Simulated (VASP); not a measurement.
Data:

```
WO3
1.0
    5.28020     0.00000     0.00017
    0.00000     5.18954     0.00000
   -0.20042     0.00000     7.58296
W O
4 12
Direct
  0.74640   0.26601   0.72015
  0.25360   0.73399   0.27985
  0.25360   0.76601   0.77985
  0.74640   0.23399   0.22015
  0.45936   0.03373   0.21674
  0.54064   0.96627   0.78326
  0.54064   0.53373   0.28326
  0.45936   0.46627   0.71674
  0.25163   0.68430   0.00815
  0.74837   0.31570   0.99185
  0.74837   0.18430   0.49185
  0.25163   0.81570   0.50815
  0.03301   0.03823   0.78338
  0.96699   0.96177   0.21662
  0.96699   0.53823   0.71662
  0.03301   0.46177   0.28338
```

These are LDA (Ceperley-Alder, Perdew-Zunger), VASP's LDA PAW potentials (set 64) (plane waves; VASP) values and carry that method's errors. Run with LREAL = Auto, 520 eV cut-off, 5×5×4 Γ-centred mesh, tetrahedra with Blöchl corrections, potentials W_sv O.

Unless said otherwise, spin-orbit coupling is left out, though it shifts the bands of the heavy elements here.

Estimate the energy per atom (σ→0), band gap (on the k-mesh) with the smallest direct gap where there is one.

```yaml
band gap (on the k-mesh): 1.58 eV
smallest direct gap (on the k-mesh): 1.58 eV
energy per atom (σ→0): -9.951 eV/atom
```

Only differences to runs with the same potentials and settings are physical.

The structure comes from a computed database's WO3 entry (P2_1/c); how it stands against other phases isn't given here. It was relaxed first.
